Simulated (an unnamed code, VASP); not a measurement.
# MoS2: VASP beside the unnamed code, part 2 of 3

One calculation is typed for both programs; each brings its own data sets. How far apart do they land? The cell is taken from a series of runs on this material, whose earlier steps may have relaxed, scaled, displaced or heated it; both programs get it as it stands.

VASP 6.6.1 and the unnamed code.

So far: Starting point; VASP: zone-centre phonons, PBEsol with D3(BJ).

### Step 2. VASP: zone-centre phonons, PBEsol with D3(BJ) (continued)

Level of this step: PBEsol with D3(BJ), no spin polarisation; plane waves and PAW (Mo_sv, S) (VASP).

Parts of OUTCAR (step 2):

```text
ion  position               nearest neighbor table
   1  0.333  0.667  0.180-   5 2.38   5 2.38   5 2.38   4 2.38   4 2.38   4 2.38
   2  0.667  0.333  0.287-   6 2.38   7 2.38   6 2.38   7 2.38   6 2.38   7 2.38
   3  0.333  0.667  0.395-   8 2.38   8 2.38   8 2.38   9 2.38   9 2.38   9 2.38
   4  0.667  0.333  0.152-   1 2.38   1 2.38   1 2.38
   5  0.667  0.333  0.209-   1 2.38   1 2.38   1 2.38
   6  0.333  0.667  0.259-   2 2.38   2 2.38   2 2.38
   7  0.333  0.667  0.316-   2 2.38   2 2.38   2 2.38
   8  0.667  0.333  0.366-   3 2.38   3 2.38   3 2.38
   9  0.667  0.333  0.423-   3 2.38   3 2.38   3 2.38

  LATTYP: Found a hexagonal cell.
 ALAT       =     3.1116517719
 C/A-ratio  =    17.5726574592

 Subroutine GETGRP returns: Found 12 space group operations
 (whereof  6 operations were pure point group operations)

The static configuration has the point symmetry C_3v.
 The point group associated with its full space group is D_3h.

 Found     12 irreducible k-points:

   k-points           NKPTS =     12   k-points in BZ     NKDIM =     12   number of bands    NBANDS=     48

   dimension x,y,z NGX =    24 NGY =   24 NGZ =  400
   dimension x,y,z NGXF=    48 NGYF=   48 NGZF=  800

   ENCUT  =  500.0 eV  36.75 Ry    6.06 a.u.   5.67  5.67 99.69*2*pi/ulx,y,z

   NELECT =      78.0000    total number of electrons

 k-points in reciprocal lattice and weights: Automatic mesh
   0.00000000  0.00000000  0.00000000       0.012
   0.11111111  0.00000000  0.00000000       0.074
   0.22222222  0.00000000  0.00000000       0.074
   0.33333333 -0.00000000  0.00000000       0.074
   0.44444444  0.00000000  0.00000000       0.074
   0.11111111  0.11111111  0.00000000       0.074
   0.22222222  0.11111111  0.00000000       0.148
   0.33333333  0.11111111  0.00000000       0.148
   0.44444444  0.11111111  0.00000000       0.074
   0.22222222  0.22222222  0.00000000       0.074
   0.33333333  0.22222222  0.00000000       0.148
   0.33333333  0.33333333  0.00000000       0.025

 Edisp (eV)   -3.13604

 average (electrostatic) potential at core
       1 -82.6886       2 -82.6812       3 -82.6717       4 -92.7469       5 -92.7887
       6 -92.7796       7 -92.7803       8 -92.7696       9 -92.7299

 E-fermi :  -0.2858

 k-point     1 :       0.0000    0.0000    0.0000
  band No.  band energies     occupation
    ...
     35      -2.8528      2.00000
     36      -2.4928      2.00000
     37      -1.9509      2.00000
     38      -1.0632      2.00000
     39      -0.7340      2.00000
     40       1.4164      0.00000
     41       1.4164      0.00000
     42       1.4490      0.00000
     43       1.4490      0.00000
     44       1.4809      0.00000
    ...

 k-point     2 :       0.1111    0.0000    0.0000
  band No.  band energies     occupation
    ...
     35      -2.6500      2.00000
     36      -2.2014      2.00000
     37      -1.9438      2.00000
     38      -1.2996      2.00000
     39      -1.1501      2.00000
     40       1.2210      0.00000
     41       1.2536      0.00000
     42       1.2601      0.00000
     43       1.2801      0.00000
     44       1.3272      0.00000
    ...

 k-point     3 :       0.2222    0.0000    0.0000
  band No.  band energies     occupation
    ...
     35      -2.8017      2.00000
     36      -2.4353      2.00000
     37      -2.2185      2.00000
     38      -2.1125      2.00000
     39      -2.0813      2.00000
     40       0.5335      0.00000
     41       0.7938      0.00000
     42       0.9313      0.00000
     43       1.0901      0.00000
     44       1.1209      0.00000
    ...

 Edisp (eV)   -3.13643

[...]
-----------------------------------------------------------------------------------
    total drift:                                0.000002     -0.000001     -0.000481

  FREE ENERGIE OF THE ION-ELECTRON SYSTEM (eV)
  ---------------------------------------------------
  free  energy   TOTEN  =       -73.3614750882 eV

  energy  without entropy=      -73.3614750882  energy(sigma->0) =      -73.36147509

 Eigenvectors and eigenvalues of the dynamical matrix
 ----------------------------------------------------

   1 f  =   14.335845 THz    90.074769 2PiTHz  478.192307 cm-1    59.288263 meV
             X         Y         Z           dx          dy          dz
     -0.000000  1.796513  9.858800     0.000000   -0.000000   -0.324879
      1.555826  0.898256 15.720000    -0.000000   -0.000000    0.420466
     -0.000000  1.796513 21.581200     0.000000   -0.000000   -0.324879
      1.555826  0.898256  8.294230    -0.000000    0.000000    0.276869
      1.555826  0.898256 11.422968    -0.000000    0.000000    0.297113
     -0.000000  1.796513 14.157408     0.000000    0.000000   -0.375666
     -0.000000  1.796513 17.282592    -0.000000    0.000000   -0.375666
      1.555826  0.898256 20.017032    -0.000000    0.000000    0.297113
      1.555826  0.898256 23.145770    -0.000000    0.000000    0.276869

   2 f  =   14.304185 THz    89.875842 2PiTHz  477.136237 cm-1    59.157327 meV
             X         Y         Z           dx          dy          dz
     -0.000000  1.796513  9.858800    -0.000000   -0.000000   -0.444767
      1.555826  0.898256 15.720000    -0.000000   -0.000000   -0.000000
     -0.000000  1.796513 21.581200    -0.000000   -0.000000    0.444767
      1.555826  0.898256  8.294230     0.000000    0.000000    0.386887
      1.555826  0.898256 11.422968    -0.000000    0.000000    0.389942
     -0.000000  1.796513 14.157408     0.000000    0.000000   -0.021126
     -0.000000  1.796513 17.282592    -0.000000    0.000000    0.021126
      1.555826  0.898256 20.017032     0.000000    0.000000   -0.389942
      1.555826  0.898256 23.145770     0.000000   -0.000000   -0.386887

   3 f  =   14.258667 THz    89.589845 2PiTHz  475.617927 cm-1    58.969081 meV
             X         Y         Z           dx          dy          dz
     -0.000000  1.796513  9.858800     0.000000   -0.000000   -0.304353
      1.555826  0.898256 15.720000    -0.000000   -0.000000   -0.463132
     -0.000000  1.796513 21.581200     0.000000    0.000000   -0.304353
      1.555826  0.898256  8.294230     0.000000   -0.000000    0.272043
      1.555826  0.898256 11.422968    -0.000000    0.000000    0.251591
     -0.000000  1.796513 14.157408     0.000000    0.000000    0.403508
     -0.000000  1.796513 17.282592    -0.000000    0.000000    0.403508
      1.555826  0.898256 20.017032     0.000000   -0.000000    0.251591
      1.555826  0.898256 23.145770    -0.000000    0.000000    0.272043

   4 f  =   12.505670 THz    78.575444 2PiTHz  417.144261 cm-1    51.719274 meV
             X         Y         Z           dx          dy          dz
     -0.000000  1.796513  9.858800     0.000000    0.000000    0.022037
      1.555826  0.898256 15.720000     0.000000    0.000000   -0.000000
     -0.000000  1.796513 21.581200     0.000000    0.000000   -0.022037
      1.555826  0.898256  8.294230    -0.000000   -0.000000   -0.294296
      1.555826  0.898256 11.422968    -0.000000   -0.000000    0.285950
     -0.000000  1.796513 14.157408    -0.000000   -0.000000   -0.575445
     -0.000000  1.796513 17.282592     0.000000    0.000000    0.575445
      1.555826  0.898256 20.017032    -0.000000   -0.000000   -0.285950
      1.555826  0.898256 23.145770    -0.000000   -0.000000    0.294296

   5 f  =   12.344982 THz    77.565810 2PiTHz  411.784276 cm-1    51.054720 meV
             X         Y         Z           dx          dy          dz
     -0.000000  1.796513  9.858800    -0.000000   -0.000000   -0.006483
      1.555826  0.898256 15.720000    -0.000000   -0.000000    0.030463
     -0.000000  1.796513 21.581200    -0.000000   -0.000000   -0.006483
      1.555826  0.898256  8.294230     0.000000    0.000000    0.496704
      1.555826  0.898256 11.422968     0.000000    0.000000   -0.502694
     -0.000000  1.796513 14.157408     0.000000    0.000000   -0.008849
     -0.000000  1.796513 17.282592    -0.000000   -0.000000   -0.008849
      1.555826  0.898256 20.017032     0.000000    0.000000   -0.502694
      1.555826  0.898256 23.145770     0.000000    0.000000    0.496704

   6 f  =   12.263602 THz    77.054485 2PiTHz  409.069735 cm-1    50.718160 meV
             X         Y         Z           dx          dy          dz
     -0.000000  1.796513  9.858800    -0.000000    0.000000   -0.006897
      1.555826  0.898256 15.720000    -0.000000    0.000000    0.000000
     -0.000000  1.796513 21.581200    -0.000000    0.000000    0.006897
      1.555826  0.898256  8.294230     0.000000   -0.000000   -0.401577
      1.555826  0.898256 11.422968     0.000000   -0.000000    0.412790
     -0.000000  1.796513 14.157408     0.000000   -0.000000    0.410235
     -0.000000  1.796513 17.282592     0.000000    0.000000   -0.410235
      1.555826  0.898256 20.017032     0.000000   -0.000000   -0.412790
      1.555826  0.898256 23.145770     0.000000   -0.000000    0.401577

   7 f  =   11.705684 THz    73.548983 2PiTHz  390.459595 cm-1    48.410798 meV
             X         Y         Z           dx          dy          dz
     -0.000000  1.796513  9.858800    -0.289447   -0.311898    0.000000
      1.555826  0.898256 15.720000    -0.133383   -0.143729   -0.000000
     -0.000000  1.796513 21.581200    -0.289447   -0.311898   -0.000000
      1.555826  0.898256  8.294230     0.253889    0.273582   -0.000000
      1.555826  0.898256 11.422968     0.247058    0.266221    0.000000
     -0.000000  1.796513 14.157408     0.114831    0.123737   -0.000000
     -0.000000  1.796513 17.282592     0.114831    0.123737    0.000000
      1.555826  0.898256 20.017032     0.247058    0.266221    0.000000
      1.555826  0.898256 23.145770     0.253889    0.273582   -0.000000

   8 f  =   11.705684 THz    73.548983 2PiTHz  390.459595 cm-1    48.410798 meV
             X         Y         Z           dx          dy          dz
     -0.000000  1.796513  9.858800    -0.311898    0.289447    0.000000
      1.555826  0.898256 15.720000    -0.143729    0.133383   -0.000000
     -0.000000  1.796513 21.581200    -0.311898    0.289447   -0.000000
      1.555826  0.898256  8.294230     0.273582   -0.253889    0.000000
      1.555826  0.898256 11.422968     0.266221   -0.247058   -0.000000
     -0.000000  1.796513 14.157408     0.123737   -0.114831   -0.000000
     -0.000000  1.796513 17.282592     0.123737   -0.114831    0.000000
      1.555826  0.898256 20.017032     0.266221   -0.247058    0.000000
      1.555826  0.898256 23.145770     0.273582   -0.253889   -0.000000

   9 f  =   11.701644 THz    73.523600 2PiTHz  390.324844 cm-1    48.394091 meV
             X         Y         Z           dx          dy          dz
     -0.000000  1.796513  9.858800     0.304206    0.327797    0.000000
      1.555826  0.898256 15.720000    -0.000000   -0.000000   -0.000000
     -0.000000  1.796513 21.581200    -0.304206   -0.327797   -0.000000
      1.555826  0.898256  8.294230    -0.266786   -0.287475   -0.000000
      1.555826  0.898256 11.422968    -0.260087   -0.280256    0.000000
     -0.000000  1.796513 14.157408     0.001048    0.001129   -0.000000
     -0.000000  1.796513 17.282592    -0.001048   -0.001129    0.000000
      1.555826  0.898256 20.017032     0.260087    0.280256    0.000000
      1.555826  0.898256 23.145770     0.266786    0.287475   -0.000000

  10 f  =   11.701644 THz    73.523600 2PiTHz  390.324844 cm-1    48.394091 meV
             X         Y         Z           dx          dy          dz
     -0.000000  1.796513  9.858800    -0.327797    0.304206   -0.000000
      1.555826  0.898256 15.720000     0.000000   -0.000000    0.000000
     -0.000000  1.796513 21.581200     0.327797   -0.304206    0.000000
      1.555826  0.898256  8.294230     0.287475   -0.266786   -0.000000
      1.555826  0.898256 11.422968     0.280256   -0.260087    0.000000
     -0.000000  1.796513 14.157408    -0.001129    0.001048    0.000000
    [... 204 further lines ...]
     -0.000000  1.796513 17.282592    -0.000000    0.000000   -0.260332
      1.555826  0.898256 20.017032    -0.000000    0.000000   -0.257533
      1.555826  0.898256 23.145770    -0.000000    0.000000   -0.257274

 ELASTIC MODULI CONTR FROM IONIC RELAXATION (kBar)
 Direction    XX          YY          ZZ          XY          YZ          ZX
 --------------------------------------------------------------------------------
 XX        -153.1322    -99.1735   -359.6334     -0.0000     -0.0000     -0.0000
 YY         -99.1735   -153.1322   -359.6334     -0.0000      0.0000      0.0000
 ZZ        -359.6334   -359.6334  -1084.6343     -0.0000     -0.0000      0.0000
 XY          -0.0000     -0.0000     -0.0000    -26.9793      0.0000      0.0000
 YZ          -0.0000      0.0000     -0.0000     -0.0000   -529.7429     -0.0000
 ZX          -0.0000      0.0000      0.0000     -0.0000     -0.0000   -529.7421
 --------------------------------------------------------------------------------

 total charge
# of ion       s       p       d       tot
------------------------------------------
    1        2.304   6.238   4.021  12.564
    2        2.303   6.236   4.017  12.555
    3        2.304   6.238   4.021  12.564
    4        1.358   2.335   0.000   3.692
    5        1.360   2.331   0.000   3.691
    6        1.360   2.327   0.000   3.688
    7        1.360   2.327   0.000   3.688
    8        1.360   2.331   0.000   3.691
    9        1.358   2.335   0.000   3.692
--------------------------------------------------
tot         15.068  32.697  12.059  59.824

[... 3 further parts left out ...]
```

CONTCAR:

```
MoS2
   1.00000000000000
     3.1116517719000001    0.0000000000000000    0.0000000000000000
    -1.5558258859000000    2.6947694821999999    0.0000000000000000
     0.0000000000000000    0.0000000000000000   54.6799907199999993
  Mo              S
     3     6
Direct
     0.3333333332999970    0.6666666667000030    0.1802999565000007
     0.6666666666000012    0.3333333333999988    0.2874909047000003
     0.3333333332999970    0.6666666667000030    0.3946818528999998
     0.6666666666000012    0.3333333333999988    0.1516867432999973
     0.6666666666000012    0.3333333333999988    0.2089058127000030
     0.3333333332999970    0.6666666667000030    0.2586395460176686
     0.3333333332999970    0.6666666667000030    0.3160679400000035
     0.6666666666000012    0.3333333333999988    0.3660759966999976
     0.6666666666000012    0.3333333333999988    0.4232950661000032
```

The last energy, forces, stress and levels in OUTCAR belong to the last displaced cell, not to the cell of POSCAR.

Levels, forces or a CONTCAR printed for this step are those of its last displaced cell, not of the structure at rest.

[end of part 2 of 3]

[Lines on the potential files, build, host, timing and source positions are cut from VASP's logs without a mark.]

[Logs are printed without paths, hosts, clocks, repeated set-up lines and the standing remarks that a program may print on its own settings, such as how far it seeks lower states.]

[Hosts, paths, dates, database ids (printed as entryN), source tags and the programs' standing remarks are cut or masked in the printed files.]

[VASP runs that did not converge can be left out without a line of their own.]
